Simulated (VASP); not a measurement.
# CoSi2 in VASP: further runs

CoSi2 is run at these levels: PBE; tasks: molecular dynamics, single point.

Everything below comes from runs of VASP 6.6.1. Logs are shortened: lines on timing, memory, paths and dates and some standing lists are left out, and cuts for length are marked.

### 1 The cell of the first run

The cell holds a disordered packing, 24 atoms: a = 7.420 Å, b = 7.177 Å, c = 6.754 Å, α = 88.85°, β = 91.99°, γ = 92.64°.

### 2 Molecular dynamics, PBE

Input file INCAR:

```
ALGO     = Normal         # electronic algorithm
EDIFF    = 1E-5           # SCF threshold, eV
ENCUT    = 520            # plane-wave cutoff, eV
GGA      = PE             # functional
IBRION   = 0              # ionic algorithm
ISIF     = 2              # what is computed and relaxed
ISMEAR   = -1             # smearing method
ISYM     = 0            
LANGEVIN_GAMMA= 15 15        
LASPH    = T              # aspherical terms in the spheres
LCHARG   = F              # write CHGCAR
LREAL    = Auto         
LWAVE    = F              # write WAVECAR
MDALGO   = 3            
NELM     = 60             # most SCF steps
NELMIN   = 4            
NSW      = 40             # ionic steps
POTIM    = 3.0            # step
PREC     = Accurate       # precision mode
RANDOM_SEED= 4099 0 0     
SIGMA    = 0.05           # smearing width, eV
TEBEG    = 300.0        
TEEND    = 300.0
```

Input file KPOINTS:

```
Automatic mesh
0
Gamma
  1 1 1
  0.25 0.25 0.25
```

Input file POSCAR:

```
CoSi2
1.0
    7.4169260000     -0.1672480000     -0.1219080000
   -0.1672480000      7.1745680000      0.0683210000
   -0.1219080000      0.0683210000      6.7525770000
Si Co
16 8
Direct
    0.5561288917      0.6761299917      0.7496424363
    0.0067165612      0.5926724452      0.4286058328
    0.1289651757      0.0187446440      0.7567576313
    0.7409433486      0.7351149606      0.0946544409
    0.4233806804      0.3511928664      0.7700196107
    0.7479289430      0.1039535034      0.3183979961
    0.8501978112      0.8896998640      0.6190738614
    0.6970463582      0.4024027043      0.4960871296
    0.3792154833      0.5462440278      0.4203674797
    0.1192486207      0.1114716632      0.3779613707
    0.1277379855      0.6701793643      0.9608646327
    0.8348538186      0.4192843943      0.0581793136
    0.6684312183      0.1249388455      0.9730429188
    0.4902479165      0.8756755516      0.3998568134
    0.3597017712      0.9191610330      0.0164683496
    0.1273669106      0.3263580052      0.9484226756
    0.2399694895      0.7218134612      0.6646524455
    0.9774435738      0.0844898119      0.0726434125
    0.8486560048      0.1843062287      0.7037462203
    0.1582994225      0.3505122157      0.5822405640
    0.2134198421      0.8041190233      0.2599980918
    0.4904021274      0.0307099887      0.7213636384
    0.5707772578      0.3628730574      0.1589007279
    0.8720527455      0.5850675728      0.7374868337
```

Potentials or basis: VASP PAW PBE potentials, release 64 (Si, Co).

Started as:

```bash
$ cat potpaw_PBE.64/Si/POTCAR potpaw_PBE.64/Co/POTCAR > POTCAR
$ mpirun -np 1 vasp_std > vasp.out
```

OUTCAR:

```text
EDIFF = 1E-5
   ENCUT = 520
   GGA = PE
   IBRION = 0
   ISIF = 2
   ISMEAR = -1
   ISYM = 0
   LASPH = T
   LREAL = Auto
   NELM = 60
   NELMIN = 4
   NSW = 40
   POTIM = 3.0
   PREC = Accurate
   TEBEG = 300.0

 ion  position               nearest neighbor table
   1  0.556  0.676  0.750-  17 2.43  24 2.47   5 2.49  22 2.62   4 2.69   9 2.70   7 2.77  14 2.78
                             8 2.89  15 2.99
   2  0.007  0.593  0.429-  20 2.32  24 2.34  21 2.41  17 2.47   8 2.67   9 2.80   7 2.83  12 3.03
                             4 3.13
   3  0.129  0.019  0.757-   7 2.39  17 2.42  19 2.45  18 2.51  15 2.52  16 2.58  10 2.63  20 2.64
                            22 2.70  11 2.83
   4  0.741  0.735  0.095-  12 2.42   1 2.69  24 2.88  23 2.93  13 2.97  18 3.00  14 3.04   6 3.07
                            11 3.10   2 3.13
   5  0.423  0.351  0.770-  20 2.30  22 2.41   1 2.49  16 2.54   9 2.74  13 2.80   8 2.80  23 2.81
                            17 3.10
   6  0.748  0.104  0.318-  13 2.39  18 2.43   8 2.53  23 2.53  14 2.53   7 2.63  19 2.75  10 2.77
                            12 2.90   4 3.07
   7  0.850  0.890  0.619-  19 2.20  24 2.32   3 2.39   6 2.63   1 2.77   2 2.83  10 3.00  22 3.01
                            14 3.01
   8  0.697  0.402  0.496-  19 2.38  24 2.42  23 2.45   6 2.53   9 2.65   2 2.67   5 2.80   1 2.89

   9  0.379  0.546  0.420-  17 2.39  20 2.39  14 2.47  21 2.48   8 2.65   1 2.70  23 2.70   5 2.74
                             2 2.80
  10  0.119  0.111  0.378-  20 2.23  18 2.29  21 2.50   3 2.63   6 2.77   7 3.00  19 3.10
  11  0.128  0.670  0.961-  17 2.21  21 2.31  24 2.45  15 2.45  16 2.47   3 2.83  12 2.84   4 3.10

  12  0.835  0.419  0.058-  23 2.12   4 2.42  16 2.44  13 2.47  24 2.47  18 2.67  11 2.84   6 2.90
                            19 2.96   2 3.03
  13  0.668  0.125  0.973-  22 2.21  23 2.30  19 2.32   6 2.39  18 2.40  12 2.47  15 2.69   5 2.80
                             4 2.97
  14  0.490  0.876  0.400-  21 2.27  22 2.46   9 2.47   6 2.53  15 2.75   1 2.78  17 2.80   7 3.01
                             4 3.04
  15  0.360  0.919  0.016-  21 2.13  22 2.36  11 2.45   3 2.52  13 2.69  14 2.75  17 2.88   1 2.99

  16  0.127  0.326  0.948-  18 2.19  12 2.44  11 2.47  20 2.49   5 2.54   3 2.58  19 2.77  24 3.02

  17  0.240  0.722  0.665-  11 2.21   9 2.39   3 2.42   1 2.43   2 2.47  20 2.77  21 2.79  14 2.80
                            22 2.85  15 2.88  24 2.91   5 3.10
  18  0.977  0.084  0.073-  16 2.19  10 2.29  13 2.40   6 2.43   3 2.51  12 2.67  19 2.73  21 2.96
                             4 3.00
  19  0.849  0.184  0.704-   7 2.20  13 2.32   8 2.38   3 2.45  20 2.69  18 2.73   6 2.75  16 2.77
                            22 2.84  24 2.89  12 2.96  10 3.10
  20  0.158  0.351  0.582-  10 2.23   5 2.30   2 2.32   9 2.39  16 2.49   3 2.64  19 2.69  17 2.77
                            24 3.00
  21  0.213  0.804  0.260-  15 2.13  14 2.27  11 2.31   2 2.41   9 2.48  10 2.50  17 2.79  18 2.96

  22  0.490  0.031  0.721-  13 2.21  15 2.36   5 2.41  14 2.46   1 2.62   3 2.70  19 2.84  17 2.85
                             7 3.01
  23  0.571  0.363  0.159-  12 2.12  13 2.30   8 2.45   6 2.53   9 2.70   5 2.81   4 2.93
  24  0.872  0.585  0.737-   7 2.32   2 2.34   8 2.42  11 2.45   1 2.47  12 2.47   4 2.88  19 2.89
                            17 2.91  20 3.00  16 3.02

IMPORTANT INFORMATION: All symmetrisations will be switched off!
NOSYMM: (Re-)initialisation of all symmetry stuff for point group C_1.

----------------------------------------------------------------------------------------

                                     Primitive cell

  volume of cell :     358.9992

  direct lattice vectors                    reciprocal lattice vectors
     7.416926000 -0.167248000 -0.121908000     0.134936682  0.003122643  0.002404492
    -0.167248000  7.174568000  0.068321000     0.003122643  0.139466907 -0.001354719
    -0.121908000  0.068321000  6.752577000     0.002404492 -0.001354719  0.148148726

  length of vectors
     7.419812986  7.176842317  6.754022909     0.134994224  0.139508439  0.148174431

  position of ions in fractional coordinates (direct lattice)
     0.556128892  0.676129992  0.749642436
     0.006716561  0.592672445  0.428605833
     0.128965176  0.018744644  0.756757631
     0.740943349  0.735114961  0.094654441
     0.423380680  0.351192866  0.770019611
     0.747928943  0.103953503  0.318397996
[... 16 lines left out ...]
     0.570777258  0.362873057  0.158900728
     0.872052745  0.585067573  0.737486834

  ion indices of the primitive-cell ions
   primitive index   ion index
                 1           1
                 2           2
                 3           3
                 4           4
                 5           5
                 6           6
[... 16 lines left out ...]
                23          23
                24          24

----------------------------------------------------------------------------------------

 KPOINTS: Automatic mesh

Automatic generation of k-mesh.
 Grid dimensions read from file:
 generate k-points for:    1    1    1

 Generating k-lattice:

  Cartesian coordinates                     Fractional coordinates (reciprocal lattice)
     0.134936682  0.003122643  0.002404492     1.000000000  0.000000000  0.000000000
     0.003122643  0.139466907 -0.001354719     0.000000000  1.000000000 -0.000000000
     0.002404492 -0.001354719  0.148148726     0.000000000  0.000000000  1.000000000

  Length of vectors
     0.134994224  0.139508439  0.148174431

  Shift w.r.t. Gamma in fractional coordinates (k-lattice)
     0.250000000  0.250000000  0.250000000

 Subroutine IBZKPT returns following result:
 ===========================================

 Found      1 irreducible k-points:

 Following reciprocal coordinates:
            Coordinates               Weight
  0.250000  0.250000  0.250000      2.000000
   k-points           NKPTS =      1   k-points in BZ     NKDIM =      1   number of bands    NBANDS=     81
   number of dos      NEDOS =    301   number of ions     NIONS =     24
   total plane-waves  NPLWV = 151200
   dimension x,y,z NGX =    56 NGY =   54 NGZ =   50
   dimension x,y,z NGXF=   112 NGYF=  108 NGZF=  100
   ions per type =              16   8
   NGX,Y,Z   is equivalent  to a cutoff of  12.55, 12.51, 12.31 a.u.
   NGXF,Y,Z  is equivalent  to a cutoff of  25.09, 25.02, 24.61 a.u.
 SYSTEM =  unknown system
   PREC   = accura    normal or accurate (medium, high low for compatibility)
   ISTART =      0    job   : 0-new  1-cont  2-samecut
   ICHARG =      2    charge: 1-file 2-atom 10-const
   ISPIN  =      1    spin polarized calculation?
   LNONCOLLINEAR =      F non collinear calculations
   LSORBIT =      F    spin-orbit coupling
   LASPH  =      T    aspherical Exc in radial PAW
   ENCUT  =  520.0 eV  38.22 Ry    6.18 a.u.  13.80 13.34 12.56*2*pi/ulx,y,z
   NELM   =     60;   NELMIN=  4; NELMDL= -5     # of ELM steps
   EDIFF  = 0.1E-04   stopping-criterion for ELM
   LREAL  =      T    real-space projection
   EDIFFG = 0.1E-03   stopping-criterion for IOM
   NSW    =     40    number of steps for IOM
   IBRION =      0    ionic relax: 0-MD 1-quasi-New 2-CG
   NFREE  =      0    steps in history (QN), initial steepest desc. (CG)
   ISIF   =      2    stress and relaxation
   ISYM   =      0    0-nonsym 1-usesym 2-fastsym
   POTIM  = 3.0000    time-step for ionic-motion
   TEBEG  =  300.0;   TEEND  = 300.0 temperature during run
   PSTRESS=    0.0 pullay stress
   NELECT =     136.0000    total number of electrons
   NUPDOWN=      -1.0000    fix difference up-down
   EMIN   =  10.00;   EMAX   =-10.00  energy-range for DOS
   EFERMI =   0.00;   METHOD = LEGACY
   ISMEAR =    -1;   SIGMA  =   0.05  broadening in eV -4-tet -1-fermi 0-gaus
   EFERMI_NEDOS =   21; number of points for ismear=-14 and -15
   IALGO  =     38    algorithm
   IMIX   =      4    mixing-type and parameters
     AMIX     =   0.40;   BMIX     =  1.00
     AMIX_MAG =   1.60;   BMIX_MAG =  1.00
  volume/ion in A,a.u.               =      14.96       100.94
  Fermi-wavevector in a.u.,A,eV,Ry     =   1.184559  2.238492 19.091420  1.403180
  Thomas-Fermi vector in A             =   2.320771
   LORBIT       =      0    0 simple, 1 ext, 2 COOP (PROOUT), +10 PAW based schemes
   GGA     = PE    functional components
   LHFCALC =     F    Hartree Fock is set to
   AEXX    =    0.0000 exact exchange contribution
   IVDW    =     0    specifies the selected vdW correction
   LEPSILON=     F    determine dielectric tensor
   LRPA    =     F    only Hartree local field effects (RPA)
 molecular dynamics for ions
 non-spin polarized calculation
  energy-cutoff  :      520.00
  volume of cell :      359.00
 maximum number of plane-waves:      9649
 NGX is ok and might be reduce to    56
   NGX = 27   NGY = 27   NGZ = 25

--------------------------------------- Ionic step        1  -------------------------------------------

 number of electron     135.9999971 magnetization

 Free energy of the ion-electron system (eV)
  ---------------------------------------------------
  ext. energy  EPLUGINS =         0.00000000
  ---------------------------------------------------
  free energy    TOTEN  =      -140.25326840 eV

  energy without entropy =     -140.12444821  energy(sigma->0) =     -140.18885830

------------------------ aborting loop because EDIFF is reached ----------------------------------------

  FORCE on cell =-STRESS in cart. coord.  units (eV):
  Direction    XX          YY          ZZ          XY          YZ          ZX
  --------------------------------------------------------------------------------------
  -------------------------------------------------------------------------------------
  Total      -19.6608756    -15.6714492    -22.2817764      9.2515443      1.0303811      1.1851032
  in kB      -87.7445211    -69.9401100    -99.4413394     41.2887168      4.5984878      5.2889972
  external PRESSURE =     -85.7086568 kB  Pullay stress =       0.0000000 kB
[... 181 lines left out ...]
  ENERGY OF THE ELECTRON-ION-THERMOSTAT SYSTEM (eV)
  ---------------------------------------------------
% ion-electron   TOTEN  =      -140.376068  see above
  kinetic energy EKIN   =         1.037377
  kin. lattice  EKIN_LAT=         0.000000  (temperature  334.39 K)
  nose potential ES     =         0.000000
  nose kinetic   EPS    =         0.000000
  ---------------------------------------------------
  total energy   ETOTAL =      -139.338690 eV

[... ionic steps 4 to 37 ...]

--------------------------------------- Ionic step       38  -------------------------------------------

 number of electron     135.9999994 magnetization

------------------------ aborting loop because EDIFF is reached ----------------------------------------
[... 131 lines left out ...]
--------------------------------------- Ionic step       40  -------------------------------------------

 number of electron     135.9999972 magnetization

 Free energy of the ion-electron system (eV)
  ---------------------------------------------------
  ext. energy  EPLUGINS =         0.00000000
  ---------------------------------------------------
  free energy    TOTEN  =      -142.47924929 eV

  energy without entropy =     -142.38413111  energy(sigma->0) =     -142.43169020

 E-fermi :   8.3561     XC(G=0): -11.0475

 val. band max:        8.2460263562   @ k =   0.2500   0.2500   0.2500
 cond. band min:       8.4649212933   @ k =   0.2500   0.2500   0.2500
 fundamental gap:      0.2188949370
 Fermi energy:         8.3560611693

 k-point     1 :       0.2500    0.2500    0.2500
  band No.  band energies     occupation
      1      -3.8769      2.00000
      2      -2.9599      2.00000
      3      -2.6041      2.00000
      4      -2.2754      2.00000
      5      -1.2192      2.00000
      6      -1.0896      2.00000
[... 72 lines left out ...]
     79      10.0696      0.00000
     80      10.3034      0.00000
 [bands above 80 left out]

------------------------ aborting loop because EDIFF is reached ----------------------------------------

  FORCE on cell =-STRESS in cart. coord.  units (eV):
  Direction    XX          YY          ZZ          XY          YZ          ZX
  --------------------------------------------------------------------------------------
  -------------------------------------------------------------------------------------
  Total      -23.6014129    -12.8398772    -27.6244547      6.5585354     -0.8126341      4.8878436
  in kB     -105.3307450    -57.3030873   -123.2851779     29.2700874     -3.6267049     21.8139571
  external PRESSURE =     -95.3063367 kB  Pullay stress =       0.0000000 kB
[... 45 lines left out ...]
  ENERGY OF THE ELECTRON-ION-THERMOSTAT SYSTEM (eV)
  ---------------------------------------------------
% ion-electron   TOTEN  =      -142.479249  see above
  kinetic energy EKIN   =         1.752415
  kin. lattice  EKIN_LAT=         0.000000  (temperature  564.88 K)
  nose potential ES     =         0.000000
  nose kinetic   EPS    =         0.000000
  ---------------------------------------------------
  total energy   ETOTAL =      -140.726835 eV
```

It took 43 min on 1 thread of Intel Xeon Platinum 8259CL at 2.50GHz (Skylake/Cascade Lake), shared host; peak memory 0.46 GiB.

Step by step:
```csv
step,potential energy change (eV),largest force (eV/Å),pressure (GPa),volume (Å³),temperature (K)
1,0.0000,1.6324,-8.57,359.00,290
2,-0.0500,1.5223,-8.93,359.00,309
3,-0.1228,1.4841,-9.00,359.00,334
4,-0.2231,1.4114,-9.23,359.00,357
5,-0.3267,1.3283,-9.48,359.00,376
6,-0.4250,1.2257,-9.72,359.00,392
7,-0.5167,1.0853,-9.91,359.00,420
8,-0.5787,1.0111,-10.04,359.00,449
9,-0.6021,1.2155,-10.12,359.00,448
10,-0.5957,1.3819,-10.13,359.00,429
11,-0.5721,1.5097,-10.12,359.00,385
12,-0.5309,1.6211,-10.26,359.00,354
13,-0.4867,1.7345,-10.12,359.00,347
14,-0.4620,1.7906,-10.09,359.00,337
15,-0.4555,1.8093,-10.06,359.00,322
16,-0.4752,1.7628,-10.06,359.00,339
17,-0.5023,1.6943,-10.03,359.00,364
18,-0.5278,1.5916,-10.03,359.00,377
19,-0.5806,1.4556,-9.99,359.00,387
20,-0.6480,1.3498,-9.98,359.00,371
21,-0.7155,1.2614,-10.00,359.00,368
22,-0.7826,1.2719,-10.00,359.00,402
23,-0.8581,1.2680,-10.00,359.00,445
24,-0.9386,1.2562,-9.98,359.00,474
25,-1.0037,1.3233,-9.94,359.00,471
26,-1.0628,1.4157,-9.89,359.00,452
27,-1.1109,1.4833,-9.75,359.00,440
28,-1.1503,1.5412,-9.61,359.00,424
29,-1.1950,1.5278,-9.47,359.00,422
30,-1.2536,1.4705,-9.38,359.00,434
31,-1.3123,1.3798,-9.29,359.00,420
32,-1.3833,1.3077,-9.19,359.00,403
33,-1.4649,1.2383,-9.17,359.00,410
34,-1.5632,1.2888,-9.19,359.00,417
35,-1.6824,1.2854,-9.29,359.00,418
36,-1.7999,1.2350,-9.43,359.00,451
37,-1.9271,1.2544,-9.47,359.00,520
38,-2.0503,1.3381,-9.52,359.00,556
39,-2.1534,1.3897,-9.55,359.00,562
40,-2.2260,1.3972,-9.53,359.00,565
```

Caveat: the k points lie up to 0.93 Å⁻¹ apart; the run has no spin polarisation.

### 3 Single point, PBE

Input file INCAR:

```
  PREC = Accurate
  ENCUT = 400
  EDIFF = 1E-6
  ISMEAR = -1
  SIGMA = 0.0853
  LREAL = Auto
  LASPH = True
  NELM = 120
  ALGO = Normal
  ISIF = 2
  LWAVE = False
  LCHARG = False
  GGA = PE
  ISYM = -1
  NBANDS = 86
  GGA_COMPAT = False
```

Input file KPOINTS:

```
explicit points
1
Reciprocal
  0.25000000   0.25000000   0.25000000 1
```

Input file POSCAR:

```
CoSi2
1.0
    7.4169260000     -0.1672480000     -0.1219080000
   -0.1672480000      7.1745680000      0.0683210000
   -0.1219080000      0.0683210000      6.7525770000
Si Co
16 8
Direct
    0.5518905313      0.7015147678      0.8770243835
    0.0565170503      0.5265906008      0.3598496817
    0.1042692536      0.0341929508      0.7901256305
    0.8361573392      0.7583655747      0.0789692549
    0.5269769290      0.3783460070      0.8021645256
    0.7481776068      0.0810035669      0.3896402205
    0.8181932586      0.8473417280      0.6385933947
    0.7417871105      0.3770686415      0.5538531551
    0.4028709708      0.5439442112      0.4420841675
    0.1589072152      0.0957786948      0.3627018788
    0.1330610679      0.6424156265      0.9892653917
    0.8803137481      0.3923396223      0.0583629410
    0.6621163095      0.0966995214      1.0382654899
    0.4756895817      0.8608614572      0.3646033877
    0.3222789547      0.9219702899     -0.0040401686
    0.2097499714      0.3164049665      0.9596656352
    0.1850252471      0.7575644507      0.6808365898
    0.9668427154      0.0782619718      0.1064631955
    0.8629544299      0.2001894062      0.7724256840
    0.1595360572      0.3499471346      0.6153096786
    0.1810675520      0.8316813280      0.2622026055
    0.5499741609      0.0160532853      0.6652375047
    0.5887616094      0.3567605501      0.2438543852
    0.9143520195      0.5888974634      0.7665234713
```

Potentials or basis: VASP PAW PBE potentials, release 64 (Si, Co).

Started as:

```bash
$ cat potpaw_PBE.64/Si/POTCAR potpaw_PBE.64/Co/POTCAR > POTCAR
$ mpirun -np 1 vasp_std > vasp.out
```

Run time: 64 s. Hardware: 1 thread of Intel Xeon 6975P-C (Granite Rapids), shared host; peak memory 0.31 GiB.

The run converged. Its results:

```
Free energy   : -138.1736 eV
Pressure      : -6.2 GPa
Largest force : 3.418 eV/Å
```

Forces on the atoms (eV/Å):
```
Si   0.553  0.582 -0.502
Si  -0.067  1.084  0.466
Si  -0.402  0.527 -1.591
Si  -0.184  0.260  0.100
Si  -0.844 -0.422  0.352
Si  -0.161  0.024 -0.042
Si  -0.196  1.014  0.311
Si  -0.373  1.482 -1.760
Si  -0.362 -0.866  0.509
Si  -0.136  2.601  2.213
Si   0.878 -0.617  0.341
Si  -0.846 -0.230  0.714
Si  -0.823  0.314 -0.881
Si  -0.097  0.458  0.514
Si   1.695  0.175 -0.335
Si  -0.093 -0.282  0.359
Co   1.425  0.230 -1.048
Co  -0.465 -0.206 -0.094
Co  -0.447 -0.600  0.479
Co   0.818 -0.391 -0.452
Co  -0.024 -2.860  0.004
Co   0.636 -0.419  0.700
Co   0.805 -0.565 -0.349
Co  -1.293 -1.294 -0.010
```

Stress tensor (GPa, compression positive):
```
-6.55  0.31  3.44
 0.31 -4.40  0.18
 3.44  0.18 -7.68
```

Levels at points of the mesh, in eV from the Fermi level:
```csv
k point,band 65,band 66,band 67,band 68,band 69,band 70,band 71,band 72
"(0.25, 0.25, 0.25)",-0.38,-0.31,-0.15,-0.08,0.07,0.14,0.35,0.49
```

Caveat: the atoms stand as in a frame of molecular dynamics. Spin polarisation is off, so any magnetic state and its effect on volume and gap are missing.

(Continued in part 2 of 2.)
